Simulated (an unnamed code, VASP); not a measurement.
# SnPtSe3S (1T-SnSSe under 1T-PtSe2, AC): VASP beside the unnamed code, part 2 of 2

One calculation is typed for both programs; each brings its own data sets. How far apart do they land? The cell is taken from a series of runs on this material, whose earlier steps may have relaxed, scaled, displaced or heated it; both programs get it as it stands.

VASP 6.6.1 and the unnamed code.

So far: The structure; VASP: single point, PBE with D3(BJ).

## Step 3: unnamed code: single point, PBE with D3(BJ)

Level of this step: the unnamed code beside VASP: Kohn-Sham DFT, plane waves, PBE with D3(BJ) (unnamed code).

The unnamed code runs on its default PAW (the set named soft_2) files.

The same cell, functional, mesh and smearing now go to the unnamed code, which takes its cutoff from its data sets.

The input, input.yaml:

```yaml
crystal:
  lattice:
    - [3.7246262214, 0.0, 0.0]
    - [-1.8623131107, 3.2256209273, 0.0]
    - [0.0, 0.0, 27.3221868083]
  atoms:
    - { symbol: Se, position: [0.6666666667, 0.3333333333, 0.329402623] }
    - { symbol: Sn, position: [0.0, 0.0, 0.3889777192] }
    - { symbol: S, position: [0.3333333333, 0.6666666667, 0.4428505478] }
    - { symbol: Se, position: [0.3333333333, 0.6666666667, 0.5744537955] }
    - { symbol: Pt, position: [0.6666666667, 0.3333333333, 0.6224600617] }
    - { symbol: Se, position: [0.0, 0.0, 0.670597377] }
kpoints:
  mp_grid: { grid: [12, 12, 1] }
  band_path:
    path: [[0, 0, 0], [0.5, 0, 0], [0.33333333, 0.33333333, 0], [0, 0, 0]]
    npoints: 16
hamiltonian:
  xc: pbe
  dispersion: d3bj
scf:
  occupations: { method: fermi_dirac, width: 0.02585 }
  convergence: { dr2_threshold: 1.0e-10 }
efield:
  axis: 3
  dipole_correction: true
  ramp_position: 0.97
  ramp_width: 0.06
  amplitude: 0
output:
  dos: { projected: true, e_range: [-6, 5] }
  write_potential: true
  write_density: true
  volumetric_format: npy
  elf: true
```

Run with:

```console
$ dft run input.yaml --threads 2 --pin off --max-ram 3072MiB --backend cpu --events-out ev --progress --plain --runs-dir out
```

Numbers of over 12 decimals in the logs are rounded to 6 here.

The program printed:

```text
Engine: dft, x86_64-unknown-linux-gnu
Pseudopotentials: kind: paw
Pseudopotential: Se, paw, valence charge 16, recommended cutoff 420 eV (normal), Se.paw
Pseudopotential: Sn, paw, valence charge 14, recommended cutoff 420 eV (normal), Sn.paw
Pseudopotential: S, paw, valence charge 6, recommended cutoff 420 eV (normal), S.paw
Pseudopotential: Pt, paw, valence charge 18, recommended cutoff 420 eV (normal), Pt.paw
Functional definition: PBE
  parameter kappa = 0.804
  parameter beta = 0.066725
  exchange = pbe_x(kappa = kappa, mu = beta*pi^2/3)
  correlation = pbe_c(beta = beta)
Crystal: 6 atoms, lattice volume = 328.255 Å³
Basis set: ecut = 420 eV, 6427 PW (Γ)
Bands: 52, of which v1, the nominal top of the filled ones, is band 43 counted from 1 (42 counted from 0)
Symmetry: 6 space group operations
Space group: P3m1 (ITA 156), of the structure as read, at distance tolerance 6.9e-5 Å
k-points: 19 of 144 (time reversal used)
Non-local potential: Se, projectors of the file, l = 0: 2, l = 1: 2, l = 2: 3, l = 3: 1
Non-local potential: Sn, projectors of the file, l = 0: 2, l = 1: 2, l = 2: 2, l = 3: 2
Non-local potential: S, projectors of the file, l = 0: 2, l = 1: 2, l = 2: 2
Non-local potential: Pt, projectors of the file, l = 0: 3, l = 1: 2, l = 2: 2, l = 3: 1
PAW form: soft (Blöchl's): semilocal exchange-correlation on the pseudo side does not see the compensation charge
PAW one-centre angular grid: Se, 590 points (default); XC on 64 Gauss nodes
PAW one-centre angular grid: Sn, 590 points (default); XC on 64 Gauss nodes
PAW one-centre angular grid: S, 110 points (default); XC on 64 Gauss nodes
PAW one-centre angular grid: Pt, 590 points (default); XC on 64 Gauss nodes
Initial density: superposition of atomic densities (neutral atoms: chi_scale 0, normalization atom), corrected by the library's trained network
Initial wavefunctions: pseudopotential atomic-orbital guess
Functional: x = pbe(κ = 0.804, μ = 0.219515), c = pbe(β = 0.066725)
SCF iter   1: F=—  HF=-35860.541246 eV  |F-HF|=—  |Δ(HF+E_count)|=         —  Δρ=1.88e-3  dr2=8.90e-2  ethr=1.77e-3  p=0.004 e·Å  D=2.25e-3 V/Å  ΔV_dip=-0.06 eV  dr2_dipole=2.28e-3  V_vac-E_F(+/−)=5.17/5.23 eV  ⟨swp⟩=9.4  Hψ=4247  notcnv=0  defer=3
efield: sawtooth ramp at fractional position 0.9700 (set: `efield.ramp_position`, or a place that a band, a saddle search or an elastic batch's reference lends), width 0.0600; the density the first Hamiltonian is built on has a dipole p = 0.004 e·Å; the dipole correction subtracts the counter field D = 2.25e-3 V/Å, which shifts the + side's vacuum level by -0.06 eV against the − side's; the planar-averaged density in the ramp window peaks in size at 8.8e-6 e/Å³
preconditioner: auto → Resta (q_TF=auto, 2.182 Å⁻¹)  ε∞=2.2  [insulator: Δε(μ)=0.819 eV  Ē_g=12.765 eV  σ=0.026 eV  W_gap=1.00  n_scr=72 (ndim 8)  ℏωp=14.2 eV  f_vac=0.566  D(μ)=0.00/eV (n_scr^D=0)  ε∞_Penn≈2.2  vacuum switching on, ρ_ref=1.2e-2 e/Å³]
SCF iter   2: F=—  HF=-35860.543169 eV  |F-HF|=—  |Δ(HF+E_count)|=   1.92e-3  Δρ=2.61e-3  dr2=1.96e-1  ethr=1.03e-4  p=-0.019 e·Å  D=-1.05e-2 V/Å  ΔV_dip=0.29 eV  dr2_dipole=2.59e-3  V_vac-E_F(+/−)=5.62/5.34 eV  ⟨swp⟩=3.4  Hψ=1647  notcnv=0  defer=60
SCF iter   3: F=—  HF=-35860.528166 eV  |F-HF|=—  |Δ(HF+E_count)|=   1.50e-2  Δρ=9.28e-4  dr2=2.21e-2  ethr=1.03e-4  p=-0.009 e·Å  D=-5.15e-3 V/Å  ΔV_dip=0.14 eV  dr2_dipole=4.49e-3  V_vac-E_F(+/−)=5.37/5.23 eV  ⟨swp⟩=2.9  Hψ=1317  notcnv=0  defer=60
SCF iter   4: F=—  HF=-35860.526796 eV  |F-HF|=—  |Δ(HF+E_count)|=   1.37e-3  Δρ=5.99e-4  dr2=7.22e-3  ethr=2.57e-5  p=-0.030 e·Å  D=-1.65e-2 V/Å  ΔV_dip=0.45 eV  dr2_dipole=2.23e-3  V_vac-E_F(+/−)=5.55/5.10 eV  ⟨swp⟩=2.1  Hψ=1197  notcnv=0  defer=60
SCF iter   5: F=—  HF=-35860.525971 eV  |F-HF|=—  |Δ(HF+E_count)|=   8.25e-4  Δρ=2.35e-4  dr2=2.29e-4  ethr=8.39e-6  p=-0.024 e·Å  D=-1.33e-2 V/Å  ΔV_dip=0.36 eV  dr2_dipole=7.61e-6  V_vac-E_F(+/−)=5.52/5.16 eV  ⟨swp⟩=2.1  Hψ=1337  notcnv=0  defer=58
SCF iter   6: F=—  HF=-35860.526049 eV  |F-HF|=—  |Δ(HF+E_count)|=   7.79e-5  Δρ=9.72e-5  dr2=3.71e-5  ethr=2.66e-7  p=-0.024 e·Å  D=-1.35e-2 V/Å  ΔV_dip=0.37 eV  dr2_dipole=3.15e-6  V_vac-E_F(+/−)=5.53/5.16 eV  ⟨swp⟩=2.0  Hψ=1240  notcnv=0  defer=58
SCF iter   7: F=—  HF=-35860.526069 eV  |F-HF|=—  |Δ(HF+E_count)|=   2.00e-5  Δρ=4.75e-5  dr2=1.15e-5  ethr=4.31e-8  p=-0.024 e·Å  D=-1.33e-2 V/Å  ΔV_dip=0.36 eV  dr2_dipole=6.54e-10  V_vac-E_F(+/−)=5.53/5.17 eV  ⟨swp⟩=2.0  Hψ=1255  notcnv=0  defer=58
SCF iter   8: F=—  HF=-35860.526065 eV  |F-HF|=—  |Δ(HF+E_count)|=   3.60e-6  Δρ=1.51e-5  dr2=6.90e-7  ethr=1.34e-8  p=-0.024 e·Å  D=-1.32e-2 V/Å  ΔV_dip=0.36 eV  dr2_dipole=3.71e-9  V_vac-E_F(+/−)=5.53/5.17 eV  ⟨swp⟩=2.0  Hψ=1200  notcnv=0  defer=58
SCF iter   9: F=—  HF=-35860.526203 eV  |F-HF|=—  |Δ(HF+E_count)|=   1.38e-4  Δρ=4.74e-6  dr2=5.17e-8  ethr=8.02e-10  p=-0.024 e·Å  D=-1.32e-2 V/Å  ΔV_dip=0.36 eV  dr2_dipole=1.01e-9  V_vac-E_F(+/−)=5.53/5.17 eV  ⟨swp⟩=2.1  Hψ=1272  notcnv=0  defer=58
SCF iter  10: F=—  HF=-35860.526203 eV  |F-HF|=—  |Δ(HF+E_count)|=   9.76e-8  Δρ=1.39e-6  dr2=4.75e-9  ethr=6.01e-11  p=-0.024 e·Å  D=-1.32e-2 V/Å  ΔV_dip=0.36 eV  dr2_dipole=4.61e-11  V_vac-E_F(+/−)=5.53/5.17 eV  ⟨swp⟩=2.2  Hψ=1286  notcnv=0  defer=58
SCF iter  11: F=—  HF=-35860.526203 eV  |F-HF|=—  |Δ(HF+E_count)|=   1.00e-8  Δρ=2.49e-7  dr2=2.75e-10  ethr=5.53e-12  p=-0.024 e·Å  D=-1.32e-2 V/Å  ΔV_dip=0.36 eV  dr2_dipole=2.46e-12  V_vac-E_F(+/−)=5.53/5.17 eV  ⟨swp⟩=2.0  Hψ=1292  notcnv=0  defer=58
SCF iter  12: F=—  HF=-35860.526203 eV  |F-HF|=—  |Δ(HF+E_count)|=  1.46e-10  Δρ=1.31e-7  dr2=4.32e-10  ethr=1.00e-12  p=-0.024 e·Å  D=-1.32e-2 V/Å  ΔV_dip=0.36 eV  dr2_dipole=2.97e-11  V_vac-E_F(+/−)=5.53/5.17 eV  ⟨swp⟩=13.0  Hψ=3386  notcnv=0
SCF iter  13: F=—  HF=-35860.526203 eV  |F-HF|=—  |Δ(HF+E_count)|=  5.09e-11  Δρ=1.01e-7  dr2=2.65e-10  ethr=1.00e-12  p=-0.024 e·Å  D=-1.32e-2 V/Å  ΔV_dip=0.36 eV  dr2_dipole=1.19e-14  V_vac-E_F(+/−)=5.53/5.17 eV  ⟨swp⟩=1.8  Hψ=1016  notcnv=0
SCF iter  14: F=-35860.526203 eV  HF=-35860.526203 eV  |F-HF|=2.18e-11  |Δ(HF+E_count)|=  1.46e-11  Δρ=4.46e-8  dr2=4.45e-11  ethr=1.00e-12  p=-0.024 e·Å  D=-1.32e-2 V/Å  ΔV_dip=0.36 eV  dr2_dipole=7.56e-12  V_vac-E_F(+/−)=5.53/5.17 eV  ⟨swp⟩=1.9  Hψ=2085  notcnv=0
SCF 1 converged in 14 iterations: F = -35860.526203 eV  dr2 = 4.45e-11
  greatest PAW one-centre occupation: 1.000 electrons in one spin orbital (limit 2), on the Pt atom at site 4 (counted from 0), in its partial waves of l = 0
NSCF: frozen V_eff on 49 k-points
efield: sawtooth ramp at fractional position 0.9700 (kept from the solve that this one continues, or follows in the run), width 0.0600; the density the first Hamiltonian is built on has a dipole p = -0.024 e·Å; the dipole correction subtracts the counter field D = -1.32e-2 V/Å, which shifts the + side's vacuum level by +0.36 eV against the − side's; the planar-averaged density in the ramp window peaks in size at 8.8e-6 e/Å³
WARN: The output density's exchange-correlation potential varies sharply where the density is thin. Do not read a vacuum level from v_tot or v_xc, or from such a field of the output density. On a cell that repeats whose density bears no net charge and no dipole along the vacuum's axis use v_es (v_loc + v_h of the components); under efield.dipole_correction with no amplitude use v_es + v_field, which holds any externa [...]
SCF converged after 14 iterations
Free energy (F): -35860.526203 eV
Harris-Foulkes:  -35860.526203 eV  (|F-HF|=2.18e-11)
Internal energy: -35860.526056 eV  (E = F + TS)
E sigma→0 (E₀):  -35860.526130 eV
Entropy (-TS):   -0.000147 eV (-0.025 meV/atom)
Fermi energy:    0.934611 eV
Dipole field:    D = -0.013217 V/Å  (p = -0.023977 e·Å, saw-weighted, corrected)
Work function:   Φ+ = 5.5292 eV   Φ− = 5.1681 eV
Levels:          The Fermi level and band energies are counted from a zero that moves with the ramp; work functions are not
--- Per-component energies (eV) ---
  E_band       = -2278.185999
  E_kinetic    = 1285.581107
  E_local      = -91010.788422  (includes V_loc(G=0)·N_el)
  E_nonlocal   = -1588.722265
  E_hartree    = 44908.134002
  E_xc         = -1051.839689
  E_vxc        = -778.340628  (∫ρ·V_xc dr)
  E_paw        = -19931.096500  (= ΣΔE_a)
  E_vpaw       = -2.724133  (= ΣTr[D̂ρ^β])
  E_aug_tail   = -0.001582  (compensation charges beyond the density's cutoff)
  E_efield     = 0.000158  (sawtooth field / dipole correction)
  E_vefield    = 0.541406  (∫n·V_field dr)
  E_ewald      = 31530.034773
  E_disp       = -1.827637  (pairwise vdW)
  E_smearing   = -0.000147  (= −TS)
  E_closure    = -0.000000  (closes the sum)
  Σ components = -35860.526203   (vs F -35860.526203, Δ=0.00e0)
--- Band table (eV; the first three rows and the last of 19) ---
  k-point 0: bands = [... 39 lower, 0.1813, 0.2513, 0.7579, 0.7579, 2.0023, 3.5148, 3.7352, 3.7352, ... 5 higher]
  k-point 1: bands = [... 39 lower, 0.1607, 0.3835, 0.7312, 0.7615, 2.3198, 3.2414, 3.6224, 3.9498, ... 5 higher]
  k-point 2: bands = [... 39 lower, 0.0801, 0.5589, 0.6816, 0.6898, 2.4226, 2.5405, 3.4186, 4.2705, ... 5 higher]
  k-point 18: bands = [... 39 lower, -1.0176, -0.7993, -0.1982, -0.1289, 2.0605, 2.5762, 2.5931, 5.5053, ... 5 higher]
```

Run time: 77 s. Hardware: 2 threads of Intel Xeon at 2.50GHz (Skylake/Cascade Lake), shared host; peak memory 0.93 GiB.

## Step 4: Comparison

Known differences besides the potentials themselves: the data sets hold 86 valence electrons in the unnamed code (on its default PAW (the set named soft_2) files) and 48 in VASP; the cutoff is 420 eV in the unnamed code and 400 eV in VASP. Total energies have different zeros and are not compared.

Compared:

| quantity | unnamed code | VASP | difference |
| --- | --- | --- | --- |
| gap on the k mesh (eV) | 0.293 | 0.304 | -0.011 |

A gap on the mesh is an upper bound, since the band edges may lie between its points; neither run holds spin-orbit coupling, which can move the band edges of a compound of Pt. Where the cell holds vacuum, a pressure given here is an average over it and none of the material.

## Step 5: What came out

```
difference in gap on the k mesh (single point, PBE with D3(BJ)) : -0.011 eV
```

**Reading.** The difference in gap on the k mesh is -0.011 eV (single point, PBE with D3(BJ)), within the 0.08 eV picked in this series as the mark of a large difference. The data sets hold unlike numbers of valence electrons (86 in the unnamed code and 48 in VASP), so part of the differences may come from the potentials. Such differences can come from data sets, numerical settings and the points named under the comparisons, not from the functional's error against experiment.

[Lines on the potential files, build, host, timing and source positions are cut from VASP's logs without a mark.]

[Logs are printed without paths, hosts, clocks, repeated set-up lines and the standing remarks that a program may print on its own settings, such as how far it seeks lower states.]

[Hosts, paths, dates, database ids (printed as entryN), source tags and the programs' standing remarks are cut or masked in the printed files.]

[VASP runs that did not converge can be left out without a line of their own.]
